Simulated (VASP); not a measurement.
All values below come from PBE GGA, VASP's PBE PAW potentials (set 64) (plane waves; VASP).

VASP ran on this input.

File POSCAR:
```
WS
1
    0.0000000000     2.6684689396     2.6684689396
    2.6684689396     0.0000000000     2.6684689396
    2.6684689396     2.6684689396     0.0000000000
W S
1 1
Direct
  0.0000000000   0.0000000000   0.0000000000
  0.2500000000   0.2500000000   0.2500000000
```

### KPOINTS
```
k-points along high-symmetry lines
15
Line-mode
Reciprocal
  0.000000   0.000000   0.000000 ! GAMMA
 -0.500000  -0.500000   0.000000 ! X

 -0.500000  -0.500000   0.000000 ! X
 -0.375000  -0.375000   0.250000 ! U

 -0.375000   0.000000   0.375000 ! K
  0.000000   0.000000   0.000000 ! GAMMA

  0.000000   0.000000   0.000000 ! GAMMA
 -0.000000  -0.000000   0.500000 ! L

 -0.000000  -0.000000   0.500000 ! L
 -0.500000  -0.250000   0.250000 ! W

 -0.500000  -0.250000   0.250000 ! W
 -0.500000  -0.500000   0.000000 ! X
```

INCAR:
```
# general
SYSTEM   =  WS
PREC     =  Accurate
ENCUT    =  400
LREAL    =  .FALSE.
LASPH    =  .TRUE.
ICHARG   =  11

# electronic loop
EDIFF    =  1E-7
NELM     =  100
ALGO     =  Normal
LMAXMIX  =  6

# smearing
ISMEAR   =  0
SIGMA    =  0.05

# functional
GGA      =  PE

# output
LWAVE    =  .FALSE.
LCHARG   =  .FALSE.
LORBIT   =  11
```

POTCAR, in this order: W_sv S (PBE.64 set). Program: vasp_std. Read from the step before: CHGCAR.

Output

**OSZICAR**
```
       N       E                     dE             d eps       ncg     rms          rms(c)
DAV:   1     0.128040316779E+03    0.12804E+03   -0.93696E+03  2520   0.123E+03
DAV:   2    -0.114354970048E+02   -0.13948E+03   -0.13690E+03  3018   0.333E+02
DAV:   3    -0.160828381384E+02   -0.46473E+01   -0.45853E+01  3210   0.596E+01
DAV:   4    -0.161344610113E+02   -0.51623E-01   -0.51612E-01  2964   0.702E+00
DAV:   5    -0.161353116220E+02   -0.85061E-03   -0.85059E-03  3234   0.919E-01
DAV:   6    -0.161353348280E+02   -0.23206E-04   -0.23206E-04  3078   0.156E-01
DAV:   7    -0.161353356382E+02   -0.81029E-06   -0.80969E-06  3246   0.280E-02
DAV:   8    -0.161353356698E+02   -0.31526E-07   -0.32423E-07  3028   0.554E-03
   1 F= -.16135336E+02 E0= -.16134093E+02  d E =-.248519E-02
```

### OUTCAR
```
 val. band max:        7.6529290226   @ k =   0.0000   0.0000   0.5000

 cond. band min:       7.6831080411   @ k =  -0.0357  -0.0179   0.4821



 k-point     1 :       0.0000    0.0000    0.0000
  band No.  band energies     occupation
      1     -66.2494      2.00000
      2     -30.5353      2.00000
      3     -30.5353      2.00000
      4     -30.5353      2.00000
      5      -7.9470      2.00000
      6       1.6934      2.00000
      7       1.6934      2.00000
      8       1.6934      2.00000
      9       7.1032      2.00000
     10       7.1032      2.00000
     11       8.4643      0.00000
     12      12.5523      0.00000
     13      12.5523      0.00000
     14      12.5523      0.00000

 k-point     2 :      -0.0357   -0.0357    0.0000
  band No.  band energies     occupation
      1     -66.2494      2.00000
      2     -30.5364      2.00000
      3     -30.5357      2.00000
      4     -30.5357      2.00000
      5      -7.9314      2.00000
      6       1.6606      2.00000
      7       1.7052      2.00000
      8       1.7052      2.00000
      9       7.0645      2.00000
     10       7.1176      2.00000
     11       8.5382      0.00000
     12      12.5224      0.00000
     13      12.5224      0.00000
     14      12.5739      0.00000

 k-point     3 :      -0.0714   -0.0714    0.0000
  band No.  band energies     occupation
      1     -66.2493      2.00000
      2     -30.5396      2.00000
      3     -30.5368      2.00000
      4     -30.5368      2.00000
      5      -7.8851      2.00000
      6       1.5676      2.00000
      7       1.7406      2.00000
      8       1.7406      2.00000
      9       6.9532      2.00000
     10       7.1603      2.00000
     11       8.7546      0.00000
     12      12.4269      0.00000
     13      12.4269      0.00000
     14      12.6299      0.00000

 k-point     4 :      -0.1071   -0.1071    0.0000
  band No.  band energies     occupation
      1     -66.2491      2.00000
...
```

This is a metal: band 10 crosses the Fermi level, so the "val. band max" and "cond. band min" lines only give the levels next to the Fermi level on this path and don't mark a gap. The run is not spin-polarized.

The density is held fixed in this step, so its total energy and stress have no physical meaning. Unless said otherwise, spin-orbit coupling is left out, though it shifts the bands of the heavy elements here.

The structure was generated: WS was put into the zinc blende type (F-43m), which need not be its known phase. It was relaxed first, which changed the volume by -35 %.
